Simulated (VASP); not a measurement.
Output of a VASP run:

OUTCAR:
```
 ion  position               nearest neighbor table
   1  0.999  0.999  0.996-   2 2.26   2 2.26   2 2.28   2 2.30   2 2.31   2 2.31
   2  0.501  0.501  0.504-   1 2.26   1 2.26   1 2.28   1 2.30   1 2.31   1 2.31
  LATTYP: Found a face centered cubic cell.
 ALAT       =     4.5717900000
 Subroutine PRICEL returns:
 Original cell was already a primitive cell.
 Subroutine GETGRP returns: Found  1 space group operations
The static configuration has the point symmetry C_1 .
The dynamic configuration has the point symmetry C_1 .
 Subroutine INISYM returns: Found  1 space group operations
 Subroutine IBZKPT returns following result:
 Found    260 irreducible k-points:

 Following reciprocal coordinates:
            Coordinates               Weight
  0.000000  0.000000  0.000000      1.000000
  0.125000  0.000000  0.000000      2.000000
  0.000000  0.125000  0.000000      2.000000
  0.000000  0.000000  0.125000      2.000000
  0.125000  0.125000  0.125000      2.000000
  0.250000  0.000000  0.000000      2.000000
  0.000000  0.250000  0.000000      2.000000
  0.000000  0.000000  0.250000      2.000000
  0.250000  0.250000  0.250000      2.000000
  0.375000  0.000000  0.000000      2.000000
  0.000000  0.375000  0.000000      2.000000
  0.000000  0.000000  0.375000      2.000000
  0.375000  0.375000  0.375000      2.000000
  0.500000  0.000000  0.000000      1.000000
  0.000000  0.500000  0.000000      1.000000
  0.000000  0.000000  0.500000      1.000000
  0.500000  0.500000  0.500000      1.000000
  0.125000  0.125000  0.000000      2.000000
  0.000000  0.125000  0.125000      2.000000
  0.125000  0.000000  0.125000      2.000000
  0.250000  0.125000  0.000000      2.000000
  0.000000  0.250000  0.125000      2.000000
  0.125000  0.000000  0.250000      2.000000
  0.125000  0.125000 -0.125000      2.000000
  0.250000  0.125000  0.250000      2.000000
  0.125000  0.250000  0.000000      2.000000
  0.125000 -0.125000 -0.125000      2.000000
  0.250000  0.250000  0.125000      2.000000
  0.000000  0.125000  0.250000      2.000000
 -0.125000  0.125000 -0.125000      2.000000
  0.125000  0.250000  0.250000      2.000000
  0.250000  0.000000  0.125000      2.000000
  0.375000  0.125000  0.000000      2.000000
  0.000000  0.375000  0.125000      2.000000
  0.125000  0.000000  0.375000      2.000000
  0.125000  0.125000 -0.250000      2.000000
  0.375000  0.250000  0.375000      2.000000
  0.125000  0.375000  0.000000      2.000000
  0.250000 -0.125000 -0.125000      2.000000
  0.375000  0.375000  0.250000      2.000000
   k-points           NKPTS =    260   k-points in BZ     NKDIM =    260   number of bands    NBANDS=     11
   number of dos      NEDOS =    301   number of ions     NIONS =      2
   total plane-waves  NPLWV =  13824
   dimension x,y,z NGX =    24 NGY =   24 NGZ =   24
   dimension x,y,z NGXF=    48 NGYF=   48 NGZF=   48
   ions per type =               1   1
   PREC   = accura    normal or accurate (medium, high low for compatibility)
   ISTART =      0    job   : 0-new  1-cont  2-samecut
   ICHARG =      2    charge: 1-file 2-atom 10-const
   ISPIN  =      1    spin polarized calculation?
   LNONCOLLINEAR =      F non collinear calculations
   LSORBIT =      F    spin-orbit coupling
   INIWAV =      1    electr: 0-lowe 1-rand  2-diag
   ENCUT  =  400.0 eV  29.40 Ry    5.42 a.u.   5.27  5.27  5.27*2*pi/ulx,y,z
   NELM   =    100;   NELMIN=  2; NELMDL= -5     # of ELM steps
   EDIFF  = 0.1E-05   stopping-criterion for ELM
   LREAL  =      F    real-space projection
   NLSPLINE    = F    spline interpolate recip. space projectors
   LMAXMIX     =    2 max onsite mixed and CHGCAR
   VOSKOWN=      0    Vosko Wilk Nusair interpolation
   EDIFFG = 0.1E-04   stopping-criterion for IOM
   NSW    =      0    number of steps for IOM
   NBLOCK =      1;   KBLOCK =      1    inner block; outer block
   IBRION =     -1    ionic relax: 0-MD 1-quasi-New 2-CG
...
```

OSZICAR:
```
       N       E                     dE             d eps       ncg     rms          rms(c)
DAV:   1     0.961089016516E+02    0.96109E+02   -0.73339E+03  5986   0.133E+03
DAV:   2    -0.466421722630E+01   -0.10077E+03   -0.94219E+02  6091   0.339E+02
DAV:   3    -0.936815173734E+01   -0.47039E+01   -0.46932E+01  6569   0.753E+01
DAV:   4    -0.940919010900E+01   -0.41038E-01   -0.41033E-01  6272   0.763E+00
DAV:   5    -0.940961401541E+01   -0.42391E-03   -0.42390E-03  6602   0.780E-01    0.518E+00
DAV:   6    -0.857356533914E+01    0.83605E+00   -0.33590E+00  7047   0.181E+01    0.184E+00
DAV:   7    -0.856130071870E+01    0.12265E-01   -0.25884E-02  5795   0.259E+00    0.107E+00
DAV:   8    -0.856014646615E+01    0.11543E-02   -0.24777E-02  5741   0.387E+00    0.101E-01
DAV:   9    -0.856090384971E+01   -0.75738E-03   -0.31199E-03  6575   0.604E-01    0.570E-02
DAV:  10    -0.856087202943E+01    0.31820E-04   -0.27625E-04  6014   0.265E-01    0.893E-03
DAV:  11    -0.856087231191E+01   -0.28249E-06   -0.94049E-06  6506   0.566E-02
   1 F= -.85608723E+01 E0= -.85608723E+01  d E =-.133213E-17
```

File OUTCAR:
```
------------------------ aborting loop because EDIFF is reached ----------------------------------------
  FORCE on cell =-STRESS in cart. coord.  units (eV):
  Direction    XX          YY          ZZ          XY          YZ          ZX
  --------------------------------------------------------------------------------------
  Total       -0.4629247     -0.4645193     -0.4720158     -0.0023936     -0.0010673     -0.0011461
  in kB      -31.0471747    -31.1541207    -31.6568933     -0.1605321     -0.0715832     -0.0768686
  external PRESSURE =     -31.2860629 kB  Pullay stress =       0.0000000 kB
  volume of cell :       23.89
      direct lattice vectors                 reciprocal lattice vectors
     0.000000000  2.285895000  2.285895000    -0.218732706  0.218732706  0.218732706
     2.285895000  0.000000000  2.285895000     0.218732706 -0.218732706  0.218732706
     2.285895000  2.285895000  0.000000000     0.218732706  0.218732706 -0.218732706
  FREE ENERGIE OF THE ION-ELECTRON SYSTEM (eV)
  ---------------------------------------------------
  free  energy   TOTEN  =        -8.5608723119 eV

  energy  without entropy=       -8.5608723119  energy(sigma->0) =       -8.56087231
```
(Selected blocks of OUTCAR.)

**POSCAR**
```
NaF
1
    0.0000000000     2.2858950000     2.2858950000
    2.2858950000     0.0000000000     2.2858950000
    2.2858950000     2.2858950000     0.0000000000
Na F
1 1
Direct
 -0.0009370000  -0.0013100000  -0.0037460000
  0.5009370000   0.5013100000   0.5037460000
```

Write an INCAR and KPOINTS that could have produced this output.

Several could match; the one computed here: the input of the run itself, PBE GGA, plane waves, VASP's PBE PAW potentials (set 64).

File KPOINTS:
```
Regular mesh
0
G
8 8 8
```

**INCAR**
```
SYSTEM = NaF
PREC = Accurate
ENCUT = 400
EDIFF = 1E-6
NELM = 100
ALGO = Normal
LREAL = .FALSE.
LASPH = .TRUE.
ISMEAR = 0
SIGMA = 0.01
GGA = PE
LWAVE = .FALSE.
LCHARG = .FALSE.
ISIF = 2
```

POTCAR, in this order: Na_pv F (PBE.64 set). Program: vasp_std.

At this cut-off the stress carries a Pulay error, which pulls relaxed volumes low.

The structure comes from a computed database's NaF entry; how it stands against other phases isn't given here. The cell was not relaxed at this level, atoms are displaced from their ideal sites.
